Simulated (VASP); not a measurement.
# LaP (Pm-3m) in VASP: single point with PBEsol

Aim: the single point of LaP with PBEsol.

Everything below comes from runs of VASP 6.6.1. Logs are shortened: lines on timing, memory, paths and dates and some standing lists are left out, and cuts for length are marked.

## Step 1: The cell of the first run

The structure is cubic, space group Pm-3m (No. 221). Conventional cell: a = 3.650 Å, b = 3.650 Å, c = 3.650 Å, α = 90.00°, β = 90.00°, γ = 90.00°. Within 4.2 Å of La (site symmetry m-3m) lie 8 P at 3.16 Å and 6 La at 3.65 Å. P (site symmetry m-3m) has 8 La at 3.16 Å and 6 P at 3.65 Å within 4.2 Å.

## Step 2: Single point, PBEsol

Input file INCAR:

```
PREC     = Accurate       # precision mode
ENCUT    = 520            # plane-wave cutoff, eV
EDIFF    = 1E-7           # SCF threshold, eV
ISMEAR   = -1             # smearing method
SIGMA    = 0.02           # smearing width, eV
LREAL    = F              # projectors in reciprocal space
LASPH    = T              # aspherical terms in the spheres
NELM     = 100            # most SCF steps
ALGO     = Normal         # electronic algorithm
ISIF     = 2              # what is computed and relaxed
LWAVE    = F              # write WAVECAR
LCHARG   = F              # write CHGCAR
GGA      = PS             # functional
NBANDS   = 15             # bands
```

Input file KPOINTS:

```
Automatic mesh
0
Gamma
  6 6 6
```

Input file POSCAR:

```
LaP
1.0
    3.6496601424      0.0000000000      0.0000000000
    0.0000000000      3.6496601424      0.0000000000
    0.0000000000      0.0000000000      3.6496601424
La P
1 1
Direct
    0.0000000000      0.0000000000      0.0000000000
    0.5000000000      0.5000000000      0.5000000000
```

Potentials or basis: VASP PAW PBE potentials, release 64 (La, P).

The run is started by

```sh
> cat potpaw_PBE.64/La/POTCAR potpaw_PBE.64/P/POTCAR > POTCAR
> mpirun -np 1 vasp_std > vasp.out
```

OUTCAR:

```text
PREC = Accurate
   ENCUT = 520
   EDIFF = 1E-7
   ISMEAR = -1
   LREAL = F
   LASPH = T
   NELM = 100
   ISIF = 2
   GGA = PS

 ion  position               nearest neighbor table
   1  0.000  0.000  0.000-   2 3.16   2 3.16   2 3.16   2 3.16   2 3.16   2 3.16   2 3.16   2 3.16

   2  0.500  0.500  0.500-   1 3.16   1 3.16   1 3.16   1 3.16   1 3.16   1 3.16   1 3.16   1 3.16

  LATTYP: Found a simple cubic cell.
 ALAT       =     3.6496601424

  Lattice vectors:

 A1 = (   3.6496601424,   0.0000000000,   0.0000000000)
 A2 = (   0.0000000000,   3.6496601424,   0.0000000000)
 A3 = (   0.0000000000,   0.0000000000,   3.6496601424)

Analysis of symmetry for initial positions (statically):
=====================================================================
 Subroutine PRICEL returns:
 Original cell was already a primitive cell.

 Routine SETGRP: Setting up the symmetry group for a
 simple cubic supercell.

 Subroutine GETGRP returns: Found 48 space group operations
 (whereof 48 operations were pure point group operations)
 out of a pool of 48 trial point group operations.

The static configuration has the point symmetry O_h .

Analysis of symmetry for dynamics (positions and initial velocities):
=====================================================================
 Subroutine PRICEL returns:
 Original cell was already a primitive cell.

 Routine SETGRP: Setting up the symmetry group for a
 simple cubic supercell.

 Subroutine GETGRP returns: Found 48 space group operations
 (whereof 48 operations were pure point group operations)
 out of a pool of 48 trial point group operations.

The dynamic configuration has the point symmetry O_h .

 Subroutine INISYM returns: Found 48 space group operations
 (whereof 48 operations are pure point group operations),
 and found     1 'primitive' translations

----------------------------------------------------------------------------------------

                                     Primitive cell

  volume of cell :      48.6135

  direct lattice vectors                    reciprocal lattice vectors
     3.649660142  0.000000000  0.000000000     0.273998115  0.000000000  0.000000000
     0.000000000  3.649660142  0.000000000     0.000000000  0.273998115  0.000000000
     0.000000000  0.000000000  3.649660142     0.000000000  0.000000000  0.273998115

  length of vectors
     3.649660142  3.649660142  3.649660142     0.273998115  0.273998115  0.273998115

  position of ions in fractional coordinates (direct lattice)
     0.000000000  0.000000000  0.000000000
     0.500000000  0.500000000  0.500000000

  ion indices of the primitive-cell ions
   primitive index   ion index
                 1           1
                 2           2

----------------------------------------------------------------------------------------

 KPOINTS: Automatic mesh

Automatic generation of k-mesh.
 Grid dimensions read from file:
 generate k-points for:    6    6    6

 Generating k-lattice:

  Cartesian coordinates                     Fractional coordinates (reciprocal lattice)
     0.045666353  0.000000000  0.000000000     0.166666667  0.000000000  0.000000000
     0.000000000  0.045666353  0.000000000     0.000000000  0.166666667  0.000000000
     0.000000000  0.000000000  0.045666353     0.000000000  0.000000000  0.166666667

  Length of vectors
     0.045666353  0.045666353  0.045666353

  Shift w.r.t. Gamma in fractional coordinates (k-lattice)
     0.000000000  0.000000000  0.000000000

 Subroutine IBZKPT returns following result:
 ===========================================

 Found     20 irreducible k-points:

 Following reciprocal coordinates:
            Coordinates               Weight
  0.000000  0.000000  0.000000      1.000000
  0.166667  0.000000  0.000000      6.000000
  0.333333  0.000000  0.000000      6.000000
  0.500000  0.000000  0.000000      3.000000
  0.166667  0.166667  0.000000     12.000000
  0.333333  0.166667  0.000000     24.000000
[... 12 lines left out ...]
  0.500000  0.500000  0.333333      6.000000
  0.500000  0.500000  0.500000      1.000000
   k-points           NKPTS =     20   k-points in BZ     NKDIM =     20   number of bands    NBANDS=     15
   number of dos      NEDOS =    301   number of ions     NIONS =      2
   total plane-waves  NPLWV =  21952
   dimension x,y,z NGX =    28 NGY =   28 NGZ =   28
   dimension x,y,z NGXF=    56 NGYF=   56 NGZF=   56
   ions per type =               1   1
   NGX,Y,Z   is equivalent  to a cutoff of  12.75, 12.75, 12.75 a.u.
   NGXF,Y,Z  is equivalent  to a cutoff of  25.51, 25.51, 25.51 a.u.
 SYSTEM =  unknown system
   PREC   = accura    normal or accurate (medium, high low for compatibility)
   ISTART =      0    job   : 0-new  1-cont  2-samecut
   ICHARG =      2    charge: 1-file 2-atom 10-const
   ISPIN  =      1    spin polarized calculation?
   LNONCOLLINEAR =      F non collinear calculations
   LSORBIT =      F    spin-orbit coupling
   LASPH  =      T    aspherical Exc in radial PAW
   ENCUT  =  520.0 eV  38.22 Ry    6.18 a.u.   6.79  6.79  6.79*2*pi/ulx,y,z
   NELM   =    100;   NELMIN=  2; NELMDL= -5     # of ELM steps
   EDIFF  = 0.1E-06   stopping-criterion for ELM
   LREAL  =      F    real-space projection
   EDIFFG = 0.1E-05   stopping-criterion for IOM
   NSW    =      0    number of steps for IOM
   IBRION =     -1    ionic relax: 0-MD 1-quasi-New 2-CG
   NFREE  =      0    steps in history (QN), initial steepest desc. (CG)
   ISIF   =      2    stress and relaxation
   ISYM   =      2    0-nonsym 1-usesym 2-fastsym
   POTIM  = 0.5000    time-step for ionic-motion
   TEBEG  =    0.0;   TEEND  =   0.0 temperature during run
   PSTRESS=    0.0 pullay stress
   NELECT =      16.0000    total number of electrons
   NUPDOWN=      -1.0000    fix difference up-down
   EMIN   =  10.00;   EMAX   =-10.00  energy-range for DOS
   EFERMI =   0.00;   METHOD = LEGACY
   ISMEAR =    -1;   SIGMA  =   0.02  broadening in eV -4-tet -1-fermi 0-gaus
   EFERMI_NEDOS =   21; number of points for ismear=-14 and -15
   IALGO  =     38    algorithm
   IMIX   =      4    mixing-type and parameters
     AMIX     =   0.40;   BMIX     =  1.00
     AMIX_MAG =   1.60;   BMIX_MAG =  1.00
  volume/ion in A,a.u.               =      24.31       164.03
  Fermi-wavevector in a.u.,A,eV,Ry     =   1.130305  2.135967 17.382666  1.277590
  Thomas-Fermi vector in A             =   2.267001
   LORBIT       =      0    0 simple, 1 ext, 2 COOP (PROOUT), +10 PAW based schemes
   GGA     = PS    functional components
   LHFCALC =     F    Hartree Fock is set to
   AEXX    =    0.0000 exact exchange contribution
   IVDW    =     0    specifies the selected vdW correction
   LEPSILON=     F    determine dielectric tensor
   LRPA    =     F    only Hartree local field effects (RPA)
 non-spin polarized calculation
  energy-cutoff  :      520.00
  volume of cell :       48.61
 maximum number of plane-waves:      1357
 NGX is ok and might be reduce to    28
   NGX = 13   NGY = 13   NGZ = 13

 number of electron      16.0000004 magnetization

 Free energy of the ion-electron system (eV)
  ---------------------------------------------------
  ext. energy  EPLUGINS =         0.00000000
  ---------------------------------------------------
  free energy    TOTEN  =       -13.53391670 eV

  energy without entropy =      -13.53097029  energy(sigma->0) =      -13.53244349

 E-fermi :   8.2156     XC(G=0): -10.4654

 val. band max:        8.2098499286   @ k =   0.1667   0.0000   0.0000
 cond. band min:       8.3384526735   @ k =   0.5000   0.5000   0.0000
 fundamental gap:      0.1286027448
 Fermi energy:         8.2155643591

 k-point     1 :       0.0000    0.0000    0.0000
  band No.  band energies     occupation
      1     -24.2316      2.00000
      2      -7.5278      2.00000
      3      -7.5278      2.00000
      4      -7.5278      2.00000
      5      -1.7698      2.00000
      6       7.4620      2.00000
      7       7.4620      2.00000
      8       8.4832      0.00000
      9       8.4832      0.00000
     10       8.4832      0.00000
     11      10.6544      0.00000
     12      10.6544      0.00000
     13      10.6544      0.00000
     14      10.9657      0.00000
     15      11.5123      0.00000

 k-point     2 :       0.1667    0.0000    0.0000
  band No.  band energies     occupation
      1     -24.2077      2.00000
      2      -7.8593      2.00000
      3      -7.4983      2.00000
      4      -7.4983      2.00000
      5      -1.3938      2.00000
      6       6.6606      2.00000
      7       7.6563      2.00000
      8       8.2098      1.14190
      9       8.2098      1.14190
     10       8.9299      0.00000
     11      10.5597      0.00000
     12      10.6451      0.00000
     13      10.6451      0.00000
     14      10.9169      0.00000
     15      11.2500      0.00000

 k-point     3 :       0.3333    0.0000    0.0000
  band No.  band energies     occupation
      1     -24.1594      2.00000
      2      -8.4373      2.00000
      3      -7.4384      2.00000
      4      -7.4384      2.00000
      5      -0.6051      2.00000
      6       5.0190      2.00000
      7       7.6708      2.00000
      8       7.6708      2.00000
      9       8.1564      1.90117
     10      10.1763      0.00000
     11      10.2599      0.00000
     12      10.6403      0.00000
     13      10.6403      0.00000
     14      10.8338      0.00000
     15      11.0893      0.00000

 k-point     4 :       0.5000    0.0000    0.0000
  band No.  band energies     occupation
      1     -24.1348      2.00000
      2      -8.6958      2.00000
      3      -7.4079      2.00000
      4      -7.4079      2.00000
      5      -0.1336      2.00000
      6       4.2079      2.00000
      7       7.4137      2.00000
      8       7.4137      2.00000
      9       8.5303      0.00000
     10       9.9828      0.00000
     11      10.5039      0.00000
     12      10.6445      0.00000
     13      10.6445      0.00000
     14      10.7977      0.00000
     15      11.0718      0.00000
[... 235 lines left out ...]
 k-point    18 :       0.5000    0.3333    0.3333
  band No.  band energies     occupation
      1     -24.0011      2.00000
      2      -8.3126      2.00000
      3      -8.0605      2.00000
      4      -8.0222      2.00000
      5      -0.2309      2.00000
      6       4.8754      2.00000
      7       5.0696      2.00000
      8       6.1297      2.00000
      9      10.4350      0.00000
     10      10.5125      0.00000
     11      10.6365      0.00000
     12      10.9479      0.00000
     13      10.9677      0.00000
     14      11.0197      0.00000
     15      11.1306      0.00000

 k-point    19 :       0.5000    0.5000    0.3333
  band No.  band energies     occupation
      1     -23.9788      2.00000
      2      -8.2560      2.00000
      3      -8.2560      2.00000
      4      -7.9979      2.00000
      5      -0.0870      2.00000
      6       4.7872      2.00000
      7       4.7872      2.00000
      8       5.2209      2.00000
      9      10.5414      0.00000
     10      10.6588      0.00000
     11      10.6588      0.00000
     12      10.9832      0.00000
     13      10.9832      0.00000
     14      11.0175      0.00000
     15      11.1044      0.00000

 k-point    20 :       0.5000    0.5000    0.5000
  band No.  band energies     occupation
      1     -23.9567      2.00000
      2      -8.2080      2.00000
      3      -8.2080      2.00000
      4      -8.2080      2.00000
      5       0.2617      2.00000
      6       4.3817      2.00000
      7       4.3817      2.00000
      8       4.3817      2.00000
      9      10.6789      0.00000
     10      10.6789      0.00000
     11      10.6789      0.00000
     12      11.0029      0.00000
     13      11.0029      0.00000
     14      11.0029      0.00000
     15      11.0966      0.00000

------------------------ aborting loop because EDIFF is reached ----------------------------------------

  FORCE on cell =-STRESS in cart. coord.  units (eV):
  Direction    XX          YY          ZZ          XY          YZ          ZX
  --------------------------------------------------------------------------------------
  -------------------------------------------------------------------------------------
  Total       -1.1523153     -1.1523153     -1.1523153     -0.0000000     -0.0000000      0.0000000
  in kB      -37.9773477    -37.9773477    -37.9773477     -0.0000000     -0.0000000      0.0000000
  external PRESSURE =     -37.9773477 kB  Pullay stress =       0.0000000 kB

 VOLUME and BASIS-vectors are now :
 -----------------------------------------------------------------------------
  energy-cutoff  :      520.00
  volume of cell :       48.61
      direct lattice vectors                 reciprocal lattice vectors
     3.649660142  0.000000000  0.000000000     0.273998115  0.000000000  0.000000000
     0.000000000  3.649660142  0.000000000     0.000000000  0.273998115  0.000000000
     0.000000000  0.000000000  3.649660142     0.000000000  0.000000000  0.273998115

 POSITION                                       TOTAL-FORCE (eV/Angst)
 -----------------------------------------------------------------------------------
      0.00000      0.00000      0.00000         0.000000      0.000000      0.000000
      1.82483      1.82483      1.82483         0.000000      0.000000      0.000000
 -----------------------------------------------------------------------------------
    total drift:                               -0.000000      0.000000      0.000000

  FREE ENERGIE OF THE ION-ELECTRON SYSTEM (eV)
  ---------------------------------------------------
  free  energy   TOTEN  =       -13.5339167018 eV

  energy  without entropy=      -13.5309702864  energy(sigma->0) =      -13.53244349
```

It took 20 s on 1 thread of Intel Xeon Platinum 8375C at 2.90GHz (Ice Lake), shared host; peak memory 0.17 GiB.

What came out:

* Free energy: -13.5339 eV
* Pressure: -3.8 GPa
* Band gap on the k mesh: zero (bands 8 and 9 overlap by 0.33 eV)

Caveat: the pressure is far from zero, so the cell isn’t at rest at this level; the potentials were made for another functional, which shifts forces and pressure; spin-orbit coupling is left out, which moves the levels of the heavy elements.
